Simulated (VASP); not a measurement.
Calculation: vdW-DF-cx, VASP's PBE PAW potentials (set 64) (plane waves; VASP 6.6.1).

The input files of a VASP run:

### POSCAR
```
TiB2
3.0279510
  0.4999999664  -0.8660253543   0.0000000000
  0.4999999664   0.8660253543   0.0000000000
  0.0000000000   0.0000000000   1.0575055703
Ti B
1 2
direct
  0.0000000000   1.0000000000   1.0000000000
  0.3333330000   0.6666670000   0.5000000000
  0.6666670000   0.3333330000   0.5000000000
```

File KPOINTS:
```
k-points along high-symmetry lines
10
Line-mode
Reciprocal
  0.000000   0.000000   0.000000 ! GAMMA
 -0.000000   0.500000   0.000000 ! M

 -0.000000   0.500000   0.000000 ! M
 -0.333333   0.666667   0.000000 ! K

 -0.333333   0.666667   0.000000 ! K
  0.000000   0.000000   0.000000 ! GAMMA

  0.000000   0.000000   0.000000 ! GAMMA
  0.000000   0.000000   0.500000 ! A

  0.000000   0.000000   0.500000 ! A
 -0.000000   0.500000   0.500000 ! L

 -0.000000   0.500000   0.500000 ! L
 -0.333333   0.666667   0.500000 ! H

 -0.333333   0.666667   0.500000 ! H
  0.000000   0.000000   0.500000 ! A

 -0.000000   0.500000   0.500000 ! L
 -0.000000   0.500000   0.000000 ! M

 -0.333333   0.666667   0.500000 ! H
 -0.333333   0.666667   0.000000 ! K
```

INCAR:
```
# general
SYSTEM  =TiB2
PREC    =Accurate
ENCUT   =520
LREAL   =F
LASPH   =T
ICHARG  =11

# electronic loop
EDIFF   =1E-7
NELM    =100
ALGO    =Normal
LMAXMIX =4

# smearing
ISMEAR  =0
SIGMA   =0.05

# functional
GGA     =CX
LUSE_VDW=T
AGGAC   =0.0

# output
LWAVE   =F
LCHARG  =F
LORBIT  =11
```

POTCAR, in this order: Ti_sv B (PBE.64 set). Program: vasp_std. Read from the step before: CHGCAR.

The resulting files:

OUTCAR:
```
 ion  position               nearest neighbor table
   1  0.000  0.000  0.000-   2 2.37   3 2.37   2 2.37   3 2.37   3 2.37   3 2.37   2 2.37   2 2.37
                             3 2.37   3 2.37   2 2.37   2 2.37
   2  0.333  0.667  0.500-   3 1.75   3 1.75   3 1.75   1 2.37   1 2.37   1 2.37   1 2.37   1 2.37
                             1 2.37
   3  0.667  0.333  0.500-   2 1.75   2 1.75   2 1.75   1 2.37   1 2.37   1 2.37   1 2.37   1 2.37
                             1 2.37
  LATTYP: Found a hexagonal cell.
 ALAT       =     3.0279508193
 C/A-ratio  =     1.0575056334
 Subroutine PRICEL returns:
 Original cell was already a primitive cell.
 Subroutine GETGRP returns: Found 24 space group operations
The static configuration has the point symmetry D_6h.
The dynamic configuration has the point symmetry D_6h.
 Subroutine INISYM returns: Found 24 space group operations
   k-points           NKPTS =     90   k-points in BZ     NKDIM =     90   number of bands    NBANDS=     13
   number of dos      NEDOS =    301   number of ions     NIONS =      3
   total plane-waves  NPLWV =  13824
   dimension x,y,z NGX =    24 NGY =   24 NGZ =   24
   dimension x,y,z NGXF=    48 NGYF=   48 NGZF=   48
   ions per type =               1   2
   PREC   = accura    normal or accurate (medium, high low for compatibility)
   ISTART =      0    job   : 0-new  1-cont  2-samecut
   ICHARG =     11    charge: 1-file 2-atom 10-const
...
```

File OSZICAR:
```
       N       E                     dE             d eps       ncg     rms          rms(c)
DAV:   1     0.131430155782E+03    0.13143E+03   -0.96497E+03  2340   0.162E+03
DAV:   2    -0.107380420662E+02   -0.14217E+03   -0.13803E+03  2440   0.392E+02
DAV:   3    -0.195838232060E+02   -0.88458E+01   -0.85542E+01  3474   0.904E+01
DAV:   4    -0.198348009375E+02   -0.25098E+00   -0.25008E+00  2729   0.135E+01
DAV:   5    -0.198427410386E+02   -0.79401E-02   -0.79395E-02  3381   0.209E+00
DAV:   6    -0.198428572617E+02   -0.11622E-03   -0.11622E-03  2785   0.215E-01
DAV:   7    -0.198428596518E+02   -0.23901E-05   -0.23893E-05  3408   0.262E-02
DAV:   8    -0.198428597080E+02   -0.56160E-07   -0.57848E-07  2148   0.285E-03
   1 F= -.19842860E+02 E0= -.19842462E+02  d E =-.796261E-03
```

OUTCAR:
```
 val. band max:        9.9845197655   @ k =   0.0000   0.0000   0.3889

 cond. band min:      10.0650477271   @ k =  -0.1481   0.5741   0.0000



 k-point     1 :       0.0000    0.0000    0.0000
  band No.  band energies     occupation
      1     -46.6492      2.00000
      2     -23.1374      2.00000
      3     -22.8179      2.00000
      4     -22.8179      2.00000
      5      -3.4504      2.00000
      6       7.3821      2.00000
      7       7.3821      2.00000
      8       7.8364      2.00000
      9       7.9243      2.00000
     10      11.9524      0.00000
     11      11.9525      0.00000
     12      13.7900      0.00000
     13      13.7900      0.00000

 k-point     2 :       0.0000    0.0556    0.0000
  band No.  band energies     occupation
      1     -46.6475      2.00000
      2     -23.1352      2.00000
      3     -22.8307      2.00000
      4     -22.8208      2.00000
      5      -3.3907      2.00000
      6       7.2092      2.00000
      7       7.3736      2.00000
      8       7.7827      2.00000
      9       7.9536      2.00000
     10      11.9346      0.00000
     11      12.0623      0.00000
     12      13.5153      0.00000
     13      13.5529      0.00000

 k-point     3 :       0.0000    0.1111    0.0000
  band No.  band energies     occupation
      1     -46.6426      2.00000
      2     -23.1291      2.00000
      3     -22.8676      2.00000
      4     -22.8291      2.00000
      5      -3.2132      2.00000
      6       6.7263      2.00000
      7       7.3442      2.00000
      8       7.6426      2.00000
      9       8.0360      2.00000
     10      11.8837      0.00000
     11      12.3615      0.00000
     12      12.9854      0.00000
     13      13.1377      0.00000

 k-point     4 :       0.0000    0.1667    0.0000
  band No.  band energies     occupation
      1     -46.6352      2.00000
      2     -23.1197      2.00000
      3     -22.9238      2.00000
      4     -22.8419      2.00000
...
```

The density is held fixed in this step, so its total energy and stress have no physical meaning.

The compound is TiB2 in the AlB2 type structure. It was relaxed first. It is a metal: the "val. band max" and "cond. band min" in the OUTCAR are only the nearest levels below and above the Fermi level at the sampled k-points, and don't mark a band gap.
